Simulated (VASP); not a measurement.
Level of theory: LDA (Ceperley-Alder, Perdew-Zunger), VASP's LDA PAW potentials (set 64) (plane waves; VASP).

The input files of a VASP run:

### INCAR
```
# general
SYSTEM              = C
PREC                = Accurate
ENCUT               = 620
LREAL               = .FALSE.
LASPH               = .TRUE.

# electronic loop
EDIFF               = 1E-6
NELM                = 100
ALGO                = Normal

# smearing
ISMEAR              = 0
SIGMA               = 0.05

# ions
IBRION              = 2
NSW                 = 30
ISIF                = 3
EDIFFG              = -0.01

# output
LWAVE               = .FALSE.
LCHARG              = .FALSE.

# other
LATTICE_CONSTRAINTS = .FALSE. .FALSE. .TRUE.
```

POSCAR:
```
C
1
    3.4294249576     0.0000000000     0.0000000000
    0.0000000000     2.4254326669     0.0000000000
    0.0000000000     0.0000000000     2.5604567535
C
4
Direct
  0.0000000000   0.0000000000   0.0000000000
  0.2500000000   0.0000000000   0.5000000000
  0.5000000000   0.5000000000   0.5000000000
  0.7500000000   0.5000000000   0.0000000000
```

### KPOINTS
```
K-points
0
G
 6 9 9
```

POTCAR, in this order: C (LDA.64 set). Program: vasp_std.

What VASP printed:

OUTCAR:
```
 ion  position               nearest neighbor table
   1  0.000  0.000  0.000-   4 1.49   4 1.49   2 1.54   2 1.54
   2  0.250  0.000  0.500-   3 1.49   3 1.49   1 1.54   1 1.54
   3  0.500  0.500  0.500-   2 1.49   2 1.49   4 1.54   4 1.54
   4  0.750  0.500  0.000-   1 1.49   1 1.49   3 1.54   3 1.54
  LATTYP: Found a simple orthorhombic cell.
 ALAT       =     2.4254326669
 B/A-ratio  =     1.0556701031
 C/A-ratio  =     1.4139435839
 Subroutine PRICEL returns following result:
  LATTYP: Found a body centered orthorhombic cell.
 ALAT       =     2.4254326669
 B/A-ratio  =     1.0556701031
 C/A-ratio  =     1.4139435839
 Subroutine GETGRP returns: Found  8 space group operations
The static configuration has the point symmetry C_2v.
 The point group associated with its full space group is D_2h.
The dynamic configuration has the point symmetry C_2v.
 Subroutine INISYM returns: Found  8 space group operations
 Subroutine IBZKPT returns following result:
 Found    100 irreducible k-points:

 Following reciprocal coordinates:
            Coordinates               Weight
  0.000000  0.000000  0.000000      1.000000
  0.166667  0.000000  0.000000      2.000000
  0.333333  0.000000  0.000000      2.000000
  0.500000  0.000000  0.000000      1.000000
  0.000000  0.111111  0.000000      2.000000
  0.166667  0.111111  0.000000      4.000000
  0.333333  0.111111  0.000000      4.000000
  0.500000  0.111111  0.000000      2.000000
  0.000000  0.222222  0.000000      2.000000
  0.166667  0.222222  0.000000      4.000000
  0.333333  0.222222  0.000000      4.000000
  0.500000  0.222222  0.000000      2.000000
  0.000000  0.333333  0.000000      2.000000
  0.166667  0.333333  0.000000      4.000000
  0.333333  0.333333  0.000000      4.000000
  0.500000  0.333333  0.000000      2.000000
  0.000000  0.444444  0.000000      2.000000
  0.166667  0.444444  0.000000      4.000000
  0.333333  0.444444  0.000000      4.000000
  0.500000  0.444444  0.000000      2.000000
  0.000000  0.000000  0.111111      2.000000
  0.166667  0.000000  0.111111      4.000000
  0.333333  0.000000  0.111111      4.000000
  0.500000  0.000000  0.111111      2.000000
  0.000000  0.111111  0.111111      4.000000
  0.166667  0.111111  0.111111      8.000000
  0.333333  0.111111  0.111111      8.000000
  0.500000  0.111111  0.111111      4.000000
  0.000000  0.222222  0.111111      4.000000
  0.166667  0.222222  0.111111      8.000000
  0.333333  0.222222  0.111111      8.000000
  0.500000  0.222222  0.111111      4.000000
  0.000000  0.333333  0.111111      4.000000
  0.166667  0.333333  0.111111      8.000000
  0.333333  0.333333  0.111111      8.000000
  0.500000  0.333333  0.111111      4.000000
  0.000000  0.444444  0.111111      4.000000
  0.166667  0.444444  0.111111      8.000000
  0.333333  0.444444  0.111111      8.000000
  0.500000  0.444444  0.111111      4.000000
   k-points           NKPTS =    100   k-points in BZ     NKDIM =    100   number of bands    NBANDS=     12
   number of dos      NEDOS =    301   number of ions     NIONS =      4
   total plane-waves  NPLWV =  13440
   dimension x,y,z NGX =    28 NGY =   20 NGZ =   24
   dimension x,y,z NGXF=    56 NGYF=   40 NGZF=   48
   ions per type =               4
   PREC   = accura    normal or accurate (medium, high low for compatibility)
   ISTART =      0    job   : 0-new  1-cont  2-samecut
   ICHARG =      2    charge: 1-file 2-atom 10-const
   ISPIN  =      1    spin polarized calculation?
   LNONCOLLINEAR =      F non collinear calculations
...
```

### OSZICAR
```
       N       E                     dE             d eps       ncg     rms          rms(c)
DAV:   1     0.344545289935E+02    0.34455E+02   -0.99855E+03  2400   0.153E+03
DAV:   2    -0.396187310870E+02   -0.74073E+02   -0.68314E+02  3380   0.235E+02
DAV:   3    -0.421941533404E+02   -0.25754E+01   -0.25604E+01  3104   0.416E+01
DAV:   4    -0.422184243583E+02   -0.24271E-01   -0.24240E-01  2992   0.453E+00
DAV:   5    -0.422187996599E+02   -0.37530E-03   -0.37514E-03  3060   0.506E-01    0.872E+00
DAV:   6    -0.407978113970E+02    0.14210E+01   -0.99236E-01  2656   0.803E+00    0.506E+00
DAV:   7    -0.403072999583E+02    0.49051E+00   -0.11108E+00  2776   0.862E+00    0.115E+00
DAV:   8    -0.403069401460E+02    0.35981E-03   -0.21625E-02  2916   0.130E+00    0.559E-02
DAV:   9    -0.403069170726E+02    0.23073E-04   -0.29046E-04  2948   0.155E-01    0.283E-02
DAV:  10    -0.403069211210E+02   -0.40484E-05   -0.75770E-06  2912   0.253E-02    0.367E-03
DAV:  11    -0.403069208577E+02    0.26329E-06   -0.80633E-07  2104   0.774E-03
   1 F= -.40306921E+02 E0= -.40306921E+02  d E =-.403069E+02
       N       E                     dE             d eps       ncg     rms          rms(c)
DAV:   1    -0.403277032654E+02   -0.20782E-01   -0.91249E+00  2848   0.300E+01    0.166E+00
DAV:   2    -0.402877927213E+02    0.39911E-01   -0.24442E-01  2844   0.468E+00    0.101E+00
DAV:   3    -0.402603741395E+02    0.27419E-01   -0.57594E-02  2900   0.250E+00    0.105E-01
DAV:   4    -0.402605750346E+02   -0.20090E-03   -0.49553E-03  2740   0.649E-01    0.790E-02
DAV:   5    -0.402605242982E+02    0.50736E-04   -0.93444E-05  2916   0.940E-02    0.102E-02
DAV:   6    -0.402605239180E+02    0.38020E-06   -0.41854E-06  2756   0.194E-02
   2 F= -.40260524E+02 E0= -.40260524E+02  d E =0.463969E-01
       N       E                     dE             d eps       ncg     rms          rms(c)
DAV:   1    -0.403614143341E+02   -0.10089E+00   -0.33101E+00  2860   0.178E+01    0.975E-01
DAV:   2    -0.403467275454E+02    0.14687E-01   -0.87993E-02  2824   0.282E+00    0.622E-01
DAV:   3    -0.403364542614E+02    0.10273E-01   -0.21914E-02  2904   0.154E+00    0.665E-02
DAV:   4    -0.403365098794E+02   -0.55618E-04   -0.18581E-03  2784   0.400E-01    0.455E-02
DAV:   5    -0.403364905306E+02    0.19349E-04   -0.35272E-05  2900   0.572E-02    0.311E-03
DAV:   6    -0.403364905649E+02   -0.34323E-07   -0.13792E-06  2196   0.110E-02
   3 F= -.40336491E+02 E0= -.40336491E+02  d E =-.295697E-01
       N       E                     dE             d eps       ncg     rms          rms(c)
DAV:   1    -0.403308904578E+02    0.56001E-02   -0.10952E+00  2544   0.103E+01    0.330E-01
DAV:   2    -0.403297027892E+02    0.11877E-02   -0.69523E-03  2972   0.793E-01    0.193E-01
DAV:   3    -0.403289442932E+02    0.75850E-03   -0.11028E-03  2764   0.308E-01    0.217E-02
DAV:   4    -0.403289437999E+02    0.49323E-06   -0.43801E-05  2876   0.624E-02    0.170E-02
DAV:   5    -0.403289419763E+02    0.18236E-05   -0.29047E-06  2560   0.161E-02    0.128E-03
DAV:   6    -0.403289419434E+02    0.32945E-07   -0.16940E-07  1452   0.405E-03
   4 F= -.40328942E+02 E0= -.40328942E+02  d E =0.754862E-02
       N       E                     dE             d eps       ncg     rms          rms(c)
DAV:   1    -0.403408499828E+02   -0.11908E-01   -0.44449E-01  2548   0.655E+00    0.209E-01
DAV:   2    -0.403403319737E+02    0.51801E-03   -0.27527E-03  2996   0.505E-01    0.126E-01
DAV:   3    -0.403400025516E+02    0.32942E-03   -0.52077E-04  2740   0.210E-01    0.154E-02
DAV:   4    -0.403400025200E+02    0.31590E-07   -0.19875E-05  2860   0.422E-02    0.118E-02
DAV:   5    -0.403400016105E+02    0.90950E-06   -0.12300E-06  1756   0.107E-02
   5 F= -.40340002E+02 E0= -.40340002E+02  d E =-.351105E-02
```

### OUTCAR
```
------------------------ aborting loop because EDIFF is reached ----------------------------------------
  FORCE on cell =-STRESS in cart. coord.  units (eV):
  Direction    XX          YY          ZZ          XY          YZ          ZX
  --------------------------------------------------------------------------------------
  Total        5.1643388      5.9574169     -0.0271377      0.0000000      0.0000000      0.0000000
  in kB      395.9627573    456.7700393     -2.0807171      0.0000000      0.0000000      0.0000000
  external PRESSURE =     283.5506932 kB  Pullay stress =       0.0000000 kB
  volume of cell :       20.90
      direct lattice vectors                 reciprocal lattice vectors
     3.429424958  0.000000000  0.000000000     0.291594075  0.000000000  0.000000000
     0.000000000  2.425432667  0.000000000     0.000000000  0.412297572  0.000000000
     0.000000000  0.000000000  2.512236028     0.000000000  0.000000000  0.398051771
 POSITION                                       TOTAL-FORCE (eV/Angst)
 -----------------------------------------------------------------------------------
      0.00311      0.00000      0.00000         0.005958      0.000000      0.000000
      0.85424      0.00000      1.25612        -0.005958     -0.000000     -0.000000
      1.71783      1.21272      1.25612         0.005958     -0.000000      0.000000
      2.56896      1.21272      0.00000        -0.005958     -0.000000     -0.000000
 -----------------------------------------------------------------------------------
    total drift:                               -0.000000      0.000000      0.000000
  FREE ENERGIE OF THE ION-ELECTRON SYSTEM (eV)
  ---------------------------------------------------
  free  energy   TOTEN  =       -40.3400016105 eV

  energy  without entropy=      -40.3400016105  energy(sigma->0) =      -40.34000161

 reached required accuracy - stopping structural energy minimisation
```
(Selected blocks of OUTCAR.)

File CONTCAR:
```
C
   1.00000000000000
     3.4294249576000002    0.0000000000000000    0.0000000000000000
     0.0000000000000000    2.4254326668999999    0.0000000000000000
     0.0000000000000000    0.0000000000000000    2.5122360282262877
  C
     4
Direct
     0.0009077420108652    0.0000000000000000    0.0000000000000000
     0.2490922579891349    0.0000000000000000    0.5000000000000000
     0.5009077420108651    0.5000000000000000    0.5000000000000000
     0.7490922579891350    0.5000000000000000    0.0000000000000000
```

The compound is C in the diamond structure. This cell is a film held at an in-plane strain of -3 % and -3 %. Symmetry was kept, so distortions that lower it aren't found.
